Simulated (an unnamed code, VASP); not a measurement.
## Cs3Tl in two plane-wave programs

One calculation is typed for both programs; each brings its own data sets. How far apart do they land? The cell is taken from a series of runs on this material, whose earlier steps may have relaxed, scaled, displaced or heated it; both programs get it as it stands.

Main program and level: unnamed code; plane waves, with VASP 6.6.1 beside it; PBE.

### 1. Starting point

Symmetry: Pm-3m, No. 221, cubic system. Conventional cell: a = 6.990 Å, b = 6.990 Å, c = 6.990 Å, α = 90.00°, β = 90.00°, γ = 90.00°. Farther neighbours are not listed.

Coordinates:

```xyz
4
Lattice="6.9900 0.0000 0.0000 0.0000 6.9900 0.0000 0.0000 0.0000 6.9900" Properties=species:S:1:pos:R:3 pbc="T T T"
Tl    0.0000    0.0000    0.0000
Cs    3.4950    3.4950    0.0000
Cs    3.4950    0.0000    3.4950
Cs    0.0000    3.4950    3.4950
```

### 2. VASP: relaxation of cell and atoms, PBE

The relaxed volume is the usual yardstick between codes: in a stiff, nearly cubic crystal its relative difference is about their pressure difference at one cell divided by the bulk modulus.

Lines of VASP's logs that name or quote its potential files are left out.

Contents of INCAR:

```
ALGO = Normal
EDIFF = 1E-7
EDIFFG = -0.015
ENCUT = 600
GGA = PE
IBRION = 2
ISIF = 3
ISMEAR = -1
LASPH = True
LCHARG = False
LREAL = False
LWAVE = False
NELM = 100
NSW = 90
PREC = Accurate
SIGMA = 0.05
```

Contents of POSCAR:

```
Cs3Tl
1.0
    6.9900000000      0.0000000000      0.0000000000
    0.0000000000      6.9900000000      0.0000000000
    0.0000000000      0.0000000000      6.9900000000
Tl Cs
1 3
Direct
    0.0000000000      0.0000000000      0.0000000000
    0.5000000000      0.5000000000      0.0000000000
    0.5000000000      0.0000000000      0.5000000000
    0.0000000000      0.5000000000      0.5000000000
```

Contents of KPOINTS:

```
k-points
0
Gamma
  4 4 4
```

Potentials, in the order of the species: Tl_d and Cs_sv (PBE family, release 64).

Started as:

```sh
$ mpirun -np 1 vasp_std > vasp.out
```

Numbers of over 12 decimals in the logs are rounded to 6 here.

The log of the run:

```text
[banner, memory and clock lines left out]
POSCAR found type information on POSCAR TlCs
 POSCAR found :  2 types and       4 ions
 LDA part: xc-table for (Slater+PW92), standard interpolation
 POSCAR, INCAR and KPOINTS ok, starting setup
 FFT: planning ... GRIDC
 FFT: planning ... GRID_SOFT
 FFT: planning ... GRID
 WAVECAR not read
 entering main loop
N       E                     dE             d eps       ncg     rms          rms(c)
DAV:   1     0.309534688997E+03    0.30953E+03   -0.16372E+04   480   0.143E+03
DAV:   2     0.291086057156E+02   -0.28043E+03   -0.27835E+03   648   0.254E+02
DAV:   3    -0.390843901297E+01   -0.33017E+02   -0.32921E+02   496   0.782E+01
DAV:   4    -0.456777278022E+01   -0.65933E+00   -0.65710E+00   608   0.136E+01
DAV:   5    -0.457256152002E+01   -0.47887E-02   -0.47880E-02   584   0.116E+00    0.105E+00
DAV:   6    -0.441599415767E+01    0.15657E+00   -0.40759E-01   560   0.101E+00    0.487E-01
DAV:   7    -0.438535051687E+01    0.30644E-01   -0.21713E-01   560   0.968E-01    0.258E-01
DAV:   8    -0.438723034383E+01   -0.18798E-02   -0.98070E-03   576   0.330E-01    0.140E-01
DAV:   9    -0.438787269400E+01   -0.64235E-03   -0.42276E-03   568   0.195E-01    0.329E-02
DAV:  10    -0.438778489165E+01    0.87802E-04   -0.46902E-04   584   0.599E-02    0.179E-02
DAV:  11    -0.438780606750E+01   -0.21176E-04   -0.13518E-04   592   0.270E-02    0.601E-03
DAV:  12    -0.438780165163E+01    0.44159E-05   -0.33815E-05   608   0.112E-02    0.149E-03
DAV:  13    -0.438780174020E+01   -0.88565E-07   -0.15167E-06   520   0.370E-03    0.914E-04
DAV:  14    -0.438780168463E+01    0.55561E-07   -0.69382E-07   440   0.156E-03
   1 F= -.43878017E+01 E0= -.43688301E+01  d E =-.438780E+01
[...]
2 F= -.44046964E+01 E0= -.43858032E+01  d E =-.168947E-01
[...]
3 F= -.44372233E+01 E0= -.44181958E+01  d E =-.494216E-01
[...]
4 F= -.44001758E+01 E0= -.43778391E+01  d E =-.123741E-01
       N       E                     dE             d eps       ncg     rms          rms(c)
DAV:   1    -0.919640031659E+01   -0.47962E+01   -0.10087E+02   480   0.571E+01    0.123E+01
DAV:   2    -0.545510601474E+01    0.37413E+01   -0.76476E+00   480   0.142E+01    0.428E+00
DAV:   3    -0.452461924746E+01    0.93049E+00   -0.22131E+00   504   0.775E+00    0.278E+00
DAV:   4    -0.444677849270E+01    0.77841E-01   -0.26910E-01   504   0.214E+00    0.807E-01
DAV:   5    -0.444187531288E+01    0.49032E-02   -0.27278E-02   520   0.777E-01    0.186E-01
DAV:   6    -0.444187264917E+01    0.26637E-05   -0.10941E-03   528   0.155E-01    0.666E-02
DAV:   7    -0.444189270830E+01   -0.20059E-04   -0.15182E-04   512   0.665E-02    0.163E-02
DAV:   8    -0.444189702108E+01   -0.43128E-05   -0.74924E-06   576   0.101E-02    0.505E-03
DAV:   9    -0.444189992315E+01   -0.29021E-05   -0.19828E-06   520   0.856E-03    0.156E-03
DAV:  10    -0.444189931942E+01    0.60372E-06   -0.12308E-07   376   0.167E-03    0.557E-04
DAV:  11    -0.444189916119E+01    0.15823E-06   -0.74266E-08   288   0.148E-03    0.138E-04
DAV:  12    -0.444189919456E+01   -0.33364E-07   -0.85725E-09   288   0.491E-04
   5 F= -.44418992E+01 E0= -.44225261E+01  d E =-.540975E-01
[... lines that VASP prints between these steps are left out, but for these:]
 ZBRENT: can't locate minimum, use default step
 ZBRENT: increasing intervall
 ZBRENT: bracketing found
 ZBRENT: interpolating
 reached required accuracy - stopping structural energy minimisation
```

Hardware: 1 MPI rank of an x86-64 processor (model not recorded), shared host.

OUTCAR, selected parts (step 2):

```text
 ion  position               nearest neighbor table
   1  0.000  0.000  0.000-
   2  0.500  0.500  0.000-
   3  0.500  0.000  0.500-
   4  0.000  0.500  0.500-

----------------------------------------------------------------------------------------

  volume of cell :     341.5321

  direct lattice vectors                    reciprocal lattice vectors
     6.990000000  0.000000000  0.000000000     0.143061516  0.000000000  0.000000000
     0.000000000  6.990000000  0.000000000     0.000000000  0.143061516  0.000000000
     0.000000000  0.000000000  6.990000000     0.000000000  0.000000000  0.143061516

 Following reciprocal coordinates:
            Coordinates               Weight
  0.000000  0.000000  0.000000      1.000000
  0.250000  0.000000  0.000000      6.000000
  0.500000  0.000000  0.000000      3.000000
  0.250000  0.250000  0.000000     12.000000
  0.500000  0.250000  0.000000     12.000000
  0.500000  0.500000  0.000000      3.000000
  0.250000  0.250000  0.250000      8.000000
  0.500000  0.250000  0.250000     12.000000
  0.500000  0.500000  0.250000      6.000000
  0.500000  0.500000  0.500000      1.000000
   k-points           NKPTS =     10   k-points in BZ     NKDIM =     10   number of bands    NBANDS=     24
   number of dos      NEDOS =    301   number of ions     NIONS =      4
   total plane-waves  NPLWV = 175616
   dimension x,y,z NGX =    56 NGY =   56 NGZ =   56
   dimension x,y,z NGXF=   112 NGYF=  112 NGZF=  112
   ions per type =               1   3
   NGX,Y,Z   is equivalent  to a cutoff of  13.32, 13.32, 13.32 a.u.
   NGXF,Y,Z  is equivalent  to a cutoff of  26.64, 26.64, 26.64 a.u.
 SYSTEM =  unknown system
   PREC   = accura    normal or accurate (medium, high low for compatibility)
   ISTART =      0    job   : 0-new  1-cont  2-samecut
   ICHARG =      2    charge: 1-file 2-atom 10-const
   ISPIN  =      1    spin polarized calculation?
[...]
11      -9.1410      2.00000
     12      -8.8983      2.00000
     13      -8.8983      2.00000
     14      -8.8894      2.00000
     15      -8.8769      2.00000
     16      -8.8319      2.00000
     17      -8.8319      2.00000
     18      -4.5372      2.00000
     19       0.4287      2.00000
     20       1.4703      1.50255
     21       1.9182      0.00078
     22       1.9182      0.00078
     23       2.5788      0.00000
     24       2.6975      0.00000

 k-point     3 :       0.5000    0.0000    0.0000
  band No.  band energies     occupation
      1     -22.1502      2.00000
      2     -22.1355      2.00000
      3     -22.1207      2.00000
      4     -10.1498      2.00000
      5     -10.1498      2.00000
      6     -10.1473      2.00000
      7     -10.1449      2.00000
      8     -10.1425      2.00000
      9      -9.1234      2.00000
     10      -9.1234      2.00000
     11      -9.0639      2.00000
     12      -8.9729      2.00000
     13      -8.9220      2.00000
     14      -8.9220      2.00000
     15      -8.8925      2.00000
     16      -8.8411      2.00000
     17      -8.8411      2.00000
     18      -4.4884      2.00000
     19       0.3163      2.00000
     20       1.6890      0.07338
     21       1.7710      0.01465
     22       1.7710      0.01465
     23       2.4602      0.00000
     24       3.1349      0.00000

 k-point     4 :       0.2500    0.2500    0.0000
  band No.  band energies     occupation
      1     -22.1543      2.00000
      2     -22.1281      2.00000
      3     -22.1240      2.00000
      4     -10.1488      2.00000
      5     -10.1486      2.00000
      6     -10.1484      2.00000
      7     -10.1439      2.00000
      8     -10.1430      2.00000
      9      -9.1897      2.00000
     10      -9.1290      2.00000
     11      -9.0616      2.00000
     12      -8.9822      2.00000
     13      -8.9019      2.00000
     14      -8.8933      2.00000
     15      -8.8650      2.00000
     16      -8.8555      2.00000
     17      -8.8170      2.00000
     18      -4.5069      2.00000
     19       0.5465      2.00000
     20       1.2987      1.97881
     21       1.6958      0.06429
     22       1.7941      0.00927
     23       2.7640      0.00000
     24       3.1958      0.00000

 k-point     5 :       0.5000    0.2500    0.0000
  band No.  band energies     occupation
      1     -22.1458      2.00000
      2     -22.1354      2.00000
      3     -22.1250      2.00000
      4     -10.1497      2.00000
      5     -10.1488      2.00000
      6     -10.1485      2.00000
      7     -10.1443      2.00000
      8     -10.1426      2.00000
      9      -9.1867      2.00000
     10      -9.0945      2.00000
     11      -9.0442      2.00000
     12      -8.9903      2.00000
     13      -8.9306      2.00000
     14      -8.9197      2.00000
     15      -8.8730      2.00000
     16      -8.8608      2.00000
     17      -8.8119      2.00000
     18      -4.4762      2.00000
     19       0.5615      2.00000
     20       1.2183      1.99573
     21       1.6923      0.06883
     22       1.8400      0.00371
     23       3.0236      0.00000
     24       3.1769      0.00000

------------------------ aborting loop because EDIFF is reached ----------------------------------------

  FORCE on cell =-STRESS in cart. coord.  units (eV):
  Direction    XX          YY          ZZ          XY          YZ          ZX
  --------------------------------------------------------------------------------------
  augment    58.25900    58.25900    58.25900    -0.00000    -0.00000    -0.00000
  -------------------------------------------------------------------------------------
  Total       -0.0201041     -0.0201041     -0.0201041     -0.0000000      0.0000000     -0.0000000
  in kB       -0.1088337     -0.1088337     -0.1088337     -0.0000000      0.0000000     -0.0000000
  external PRESSURE =      -0.1088337 kB  Pullay stress =       0.0000000 kB

 VOLUME and BASIS-vectors are now :
 -----------------------------------------------------------------------------
  energy-cutoff  :      600.00
  volume of cell :      295.96
      direct lattice vectors                 reciprocal lattice vectors
     6.664142737 -0.000000000 -0.000000000     0.150056810  0.000000000 -0.000000000
    -0.000000000  6.664142737 -0.000000000     0.000000000  0.150056810 -0.000000000
     0.000000000  0.000000000  6.664142737     0.000000000  0.000000000  0.150056810

 POSITION                                       TOTAL-FORCE (eV/Angst)
 -----------------------------------------------------------------------------------
      0.00000      0.00000      0.00000        -0.000000      0.000000      0.000000
      3.33207      3.33207     -0.00000        -0.000000      0.000000      0.000000
      3.33207      0.00000      3.33207         0.000000      0.000000      0.000000
     -0.00000      3.33207      3.33207         0.000000     -0.000000      0.000000
 -----------------------------------------------------------------------------------
    total drift:                               -0.000000     -0.000000     -0.000000

  FREE ENERGIE OF THE ION-ELECTRON SYSTEM (eV)
  ---------------------------------------------------
  free  energy   TOTEN  =        -4.4418991946 eV

  energy  without entropy=       -4.4031530563  energy(sigma->0) =       -4.42252613

 reached required accuracy - stopping structural energy minimisation

[... 5 further parts left out ...]
```

(Continued in part 2 of 2.)

[Lines on the potential files, build, host, timing and source positions are cut from VASP's logs without a mark.]

[Logs are printed without paths, hosts, clocks, repeated set-up lines and the standing remarks that a program may print on its own settings, such as how far it seeks lower states.]

[Hosts, paths, dates, database ids (printed as entryN), source tags and the programs' standing remarks are cut or masked in the printed files.]

[VASP runs that did not converge can be left out without a line of their own.]
